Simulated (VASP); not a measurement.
A convergence study with VASP on Ti (space group no. 194 when undisturbed): a few settings are varied, all else stays as given below, so the limit is that of these other settings. One atom is moved off its site, so that forces are finite.

```xyz
2
Lattice="1.4676 -2.5420 0.0000 1.4676 2.5420 0.0000 0.0000 0.0000 4.6566" Properties=species:S:1:pos:R:3 pbc="T T T"
Ti     1.4676     0.8473     1.2141
Ti     1.4676    -0.8473     3.4924
```

The numbers are results of LDA (Ceperley-Alder, Perdew-Zunger), VASP's LDA PAW potentials (set 64) (plane waves; VASP), not measurements. The last row used: 300 eV cut-off, 13×13×7 Γ-centred mesh, Fermi-Dirac smearing of 0.10 eV, potentials Ti_sv.

| setting | E (eV/atom) | pressure (GPa) | largest force (eV/Å) | irreducible k-points |
|---|---|---|---|---|
| NBANDS = 12 | (withheld) | (withheld) | (withheld) | 126 |
| NBANDS = 13 | -8.4926 | -8.40 | 0.126 | 126 |
| NBANDS = 14 | -8.4948 | -8.23 | 0.131 | 126 |
| NBANDS = 15 | -8.4948 | -8.23 | 0.131 | 126 |
| NBANDS = 16 | -8.4948 | -8.24 | 0.131 | 126 |
| NBANDS = 18 | -8.4948 | -8.24 | 0.131 | 126 |
| NBANDS = 22 | -8.4948 | -8.24 | 0.132 | 126 |
| NBANDS = 28 | -8.4948 | -8.24 | 0.132 | 126 |
| NBANDS = 44 | -8.4948 | -8.23 | 0.132 | 126 |

Problem. What belongs in the gaps?

Solution. 
- NBANDS = 12, E (eV/atom): -8.4511
- NBANDS = 12, pressure (GPa): -8.19
- NBANDS = 12, largest force (eV/Å): 0.135

VASP warned of too few bands at NBANDS = 12; NBANDS = 13; NBANDS = 14.

Left out are rungs that failed or repeat a setting and relaxations that didn't move; long series are thinned to 24 rows.

The structure is a typed Ti crystal (space group no. 194). The cell was not relaxed at this level, it is distorted from the ideal structure.
